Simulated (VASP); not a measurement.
# LaPIO (P1) in VASP: single point with PBE

Aim: the single point of LaPIO with PBE.

Everything below comes from runs of VASP 6.6.1. Logs are shortened: lines on timing, memory, paths and dates and some standing lists are left out, and cuts for length are marked.

## 1. The cell of the first run

The typed cell holds 8 atoms: a = 4.443 Å, b = 4.443 Å, c = 9.623 Å, α = 90.00°, β = 90.00°, γ = 90.00°.

## 2. Single point, PBE

File INCAR:

```
SYSTEM = LaPIO
  PREC = Accurate
  ENCUT = 520
  EDIFF = 1E-7
  ISMEAR = -1
  SIGMA = 0.05
  LREAL = .False.
  LASPH = .True.
  NELM = 100
  ALGO = Normal
  ISIF = 2
  LWAVE = .False.
  LCHARG = .False.
  GGA = PE
  NBANDS = 39
```

File KPOINTS:

```
Automatic mesh
0
Gamma
  3 3 2
  0 0 0
```

File POSCAR:

```
LaPIO
1.0
    4.4427390000      0.0000000000      0.0000000000
    0.0000000000      4.4427390000      0.0000000000
    0.0000000000      0.0000000000      9.6233860000
La I P O
2 2 2 2
Direct
    0.2505380127      0.2550676508      0.1409446737
    0.7539515601      0.7544958189      0.8587397409
    0.7463978865      0.2407953742      0.5018947593
    0.2534299224      0.7543981314      0.4976910414
    0.2362047377      0.2559087986      0.6545941314
    0.7387463004      0.7420843313      0.3497505971
    0.7539830722      0.2468360172     -0.0074702397
    0.2568969278      0.7121426669      0.0050848007
```

Potentials or basis: VASP PAW PBE potentials, release 64 (La, I, P, O).

On the command line:

```sh
> cat potpaw_PBE.64/La/POTCAR potpaw_PBE.64/I/POTCAR potpaw_PBE.64/P/POTCAR potpaw_PBE.64/O/POTCAR > POTCAR
> mpirun -np 1 vasp_std > vasp.out
```

OUTCAR:

```text
SYSTEM = LaPIO
   PREC = Accurate
   ENCUT = 520
   EDIFF = 1E-7
   ISMEAR = -1
   LREAL = .False.
   LASPH = .True.
   NELM = 100
   ISIF = 2
   GGA = PE

 ion  position               nearest neighbor table
   1  0.251  0.255  0.141-   8 2.42   7 2.63   7 2.65   8 2.74
   2  0.754  0.754  0.859-   7 2.54   7 2.60   8 2.63   8 2.65
   3  0.746  0.241  0.502-   5 2.63   6 2.66   6 2.67   5 2.70   4 3.08   4 3.12   4 3.16   4 3.21

   4  0.253  0.754  0.498-   6 2.58   5 2.68   5 2.69   6 2.69   3 3.08   3 3.12   3 3.16   3 3.21

   5  0.236  0.256  0.655-   3 2.63   4 2.68   4 2.69   3 2.70
   6  0.739  0.742  0.350-   4 2.58   3 2.66   3 2.67   4 2.69
   7  0.754  0.247  0.993-   2 2.54   2 2.60   1 2.63   1 2.65
   8  0.257  0.712  0.005-   1 2.42   2 2.63   2 2.65   1 2.74

  LATTYP: Found a simple tetragonal cell.
 ALAT       =     4.4427390000
 C/A-ratio  =     2.1660930340

  Lattice vectors:

 A1 = (   4.4427390000,   0.0000000000,   0.0000000000)
 A2 = (   0.0000000000,   4.4427390000,   0.0000000000)
 A3 = (   0.0000000000,   0.0000000000,   9.6233860000)

Analysis of symmetry for initial positions (statically):
=====================================================================
 Subroutine PRICEL returns:
 Original cell was already a primitive cell.

 Routine SETGRP: Setting up the symmetry group for a
 simple tetragonal supercell.

 Subroutine GETGRP returns: Found  1 space group operations
 (whereof  1 operations were pure point group operations)
 out of a pool of 16 trial point group operations.

The static configuration has the point symmetry C_1 .

Analysis of symmetry for dynamics (positions and initial velocities):
=====================================================================
 Subroutine PRICEL returns:
 Original cell was already a primitive cell.

 Routine SETGRP: Setting up the symmetry group for a
 simple tetragonal supercell.

 Subroutine GETGRP returns: Found  1 space group operations
 (whereof  1 operations were pure point group operations)
 out of a pool of 16 trial point group operations.

The dynamic configuration has the point symmetry C_1 .

 Subroutine INISYM returns: Found  1 space group operations
 (whereof  1 operations are pure point group operations),
 and found     1 'primitive' translations

[... 94 lines left out ...]
   NSW    =      0    number of steps for IOM
   IBRION =     -1    ionic relax: 0-MD 1-quasi-New 2-CG
   NFREE  =      0    steps in history (QN), initial steepest desc. (CG)
   ISIF   =      2    stress and relaxation
   ISYM   =      2    0-nonsym 1-usesym 2-fastsym
   POTIM  = 0.5000    time-step for ionic-motion
   TEBEG  =    0.0;   TEEND  =   0.0 temperature during run
   PSTRESS=    0.0 pullay stress
   NELECT =      58.0000    total number of electrons
   NUPDOWN=      -1.0000    fix difference up-down
   EMIN   =  10.00;   EMAX   =-10.00  energy-range for DOS
   EFERMI =   0.00;   METHOD = LEGACY
   ISMEAR =    -1;   SIGMA  =   0.05  broadening in eV -4-tet -1-fermi 0-gaus
   EFERMI_NEDOS =   21; number of points for ismear=-14 and -15
   IALGO  =     38    algorithm
   IMIX   =      4    mixing-type and parameters
     AMIX     =   0.40;   BMIX     =  1.00
     AMIX_MAG =   1.60;   BMIX_MAG =  1.00
  volume/ion in A,a.u.               =      23.74       160.23
  Fermi-wavevector in a.u.,A,eV,Ry     =   1.102405  2.083243 16.535103  1.215296
  Thomas-Fermi vector in A             =   2.238847
   LORBIT       =      0    0 simple, 1 ext, 2 COOP (PROOUT), +10 PAW based schemes
   GGA     = PE    functional components
   LHFCALC =     F    Hartree Fock is set to
   AEXX    =    0.0000 exact exchange contribution
   IVDW    =     0    specifies the selected vdW correction
   LEPSILON=     F    determine dielectric tensor
   LRPA    =     F    only Hartree local field effects (RPA)
 non-spin polarized calculation
  energy-cutoff  :      520.00
  volume of cell :      189.95
 maximum number of plane-waves:      5151
 NGX is ok and might be reduce to    36
   NGX = 17   NGY = 17   NGZ = 35

 number of electron      58.0000001 magnetization

 Free energy of the ion-electron system (eV)
  ---------------------------------------------------
  ext. energy  EPLUGINS =         0.00000000
  ---------------------------------------------------
  free energy    TOTEN  =       -38.72460448 eV

  energy without entropy =      -38.67332239  energy(sigma->0) =      -38.69896344

 E-fermi :   7.2312     XC(G=0):  -9.6181

 val. band max:        7.1806726519   @ k =   0.3333   0.3333   0.0000
 cond. band min:       7.2751919779   @ k =   0.0000   0.3333   0.5000
 fundamental gap:      0.0945193260
 Fermi energy:         7.2311687241

 k-point     1 :       0.0000    0.0000    0.0000
  band No.  band energies     occupation
      1     -25.7983      2.00000
      2     -25.7463      2.00000
      3     -11.1161      2.00000
      4     -10.0174      2.00000
      5      -9.8731      2.00000
      6      -9.4258      2.00000
[... 409 lines left out ...]
     38       9.0182      0.00000
     39       9.0956      0.00000

------------------------ aborting loop because EDIFF is reached ----------------------------------------

  FORCE on cell =-STRESS in cart. coord.  units (eV):
  Direction    XX          YY          ZZ          XY          YZ          ZX
  --------------------------------------------------------------------------------------
  -------------------------------------------------------------------------------------
  Total        6.5704513      5.3947607     -5.7628245      0.0238611      1.5677307     -0.3221395
  in kB       55.4212448     45.5043860    -48.6089758      0.2012664     13.2236864     -2.7172219
  external PRESSURE =      17.4388850 kB  Pullay stress =       0.0000000 kB

 VOLUME and BASIS-vectors are now :
 -----------------------------------------------------------------------------
  energy-cutoff  :      520.00
  volume of cell :      189.95
      direct lattice vectors                 reciprocal lattice vectors
     4.442739000  0.000000000  0.000000000     0.225086371  0.000000000  0.000000000
     0.000000000  4.442739000  0.000000000     0.000000000  0.225086371  0.000000000
     0.000000000  0.000000000  9.623386000     0.000000000  0.000000000  0.103913529

 POSITION                                       TOTAL-FORCE (eV/Angst)
 -----------------------------------------------------------------------------------
      1.11308      1.13320      1.35636         0.059184      0.265593     -2.593418
      3.34961      3.35203      8.26398         0.010118     -0.262258      2.545621
      3.31605      1.06979      4.82993         0.459112      0.135085      0.533576
      1.12592      3.35159      4.78947         0.180103     -0.118888     -0.630098
      1.04940      1.13694      6.29941        -0.444392      0.263892      1.847814
      3.28206      3.29689      3.36578        -0.192570     -0.323674     -1.809659
      3.34975      1.09663      9.55150         0.019800     -0.334545      0.113267
      1.14133      3.16386      0.04893        -0.091354      0.374795     -0.007103
 -----------------------------------------------------------------------------------
    total drift:                                0.000221      0.000189     -0.000014

  FREE ENERGIE OF THE ION-ELECTRON SYSTEM (eV)
  ---------------------------------------------------
  free  energy   TOTEN  =       -38.7246044767 eV

  energy  without entropy=      -38.6733223944  energy(sigma->0) =      -38.69896344
```

OSZICAR:

```text
N       E                     dE             d eps       ncg     rms          rms(c)
DAV:   1     0.637768962250E+03    0.63777E+03   -0.21910E+04   788   0.184E+03
DAV:   2     0.125571491823E+03   -0.51220E+03   -0.46813E+03   898   0.352E+02
DAV:   3    -0.240828882542E+02   -0.14965E+03   -0.14431E+03  1182   0.189E+02
[... 11 lines left out ...]
DAV:  15    -0.387246030559E+02   -0.14779E-04   -0.73581E-05  1424   0.519E-02    0.743E-03
DAV:  16    -0.387246044023E+02   -0.13464E-05   -0.83607E-06  1416   0.162E-02    0.447E-03
DAV:  17    -0.387246046234E+02   -0.22109E-06   -0.17697E-06  1224   0.743E-03    0.359E-03
DAV:  18    -0.387246045094E+02    0.11403E-06   -0.47939E-07   904   0.436E-03    0.122E-03
DAV:  19    -0.387246044767E+02    0.32710E-07   -0.11960E-07   696   0.342E-03
   1 F= -.38724604E+02 E0= -.38698963E+02  d E =-.512821E-01
```

It took 1.9 min on 1 thread of Intel Xeon Platinum 8488C (Sapphire Rapids), shared host; peak memory 0.33 GiB.

Results:

```
Free energy            : -38.7246 eV
Pressure               : 1.7 GPa
Largest force          : 2.608 eV/Å
Band gap on the k mesh : zero (bands 29 and 30 overlap by 0.24 eV)
```

Forces on the atoms (eV/Å):
```
La   0.059  0.266 -2.593
La   0.010 -0.262  2.546
I    0.459  0.135  0.534
I    0.180 -0.119 -0.630
P   -0.444  0.264  1.848
P   -0.193 -0.324 -1.810
O    0.020 -0.335  0.113
O   -0.091  0.375 -0.007
```

Stress tensor (GPa, compression positive):
```
 5.54  0.02 -0.27
 0.02  4.55  1.32
-0.27  1.32 -4.86
```

Levels at points of the mesh, in eV from the Fermi level:
```
           k point  band 25  band 26  band 27  band 28  band 29  band 30  band 31  band 32  band 33  band 34
(0.00, 0.00, 0.00)    -2.39    -2.34    -2.30    -1.53    -0.08     0.08     0.70     0.73     1.32     1.67
(0.00, 0.00, 0.50)    -2.96    -2.42    -2.35    -1.08    -0.11     0.06     0.79     0.82     1.53     1.60
```

Caveat: the k points lie up to 0.47 Å⁻¹ apart; spin-orbit coupling is left out, which moves the levels of the heavy elements; forces of over 1 eV/Å act on the atoms, so gaps and moduli don't describe the material at rest.

The gap in the log of VASP goes by the Fermi energy; the results here count the filled bands.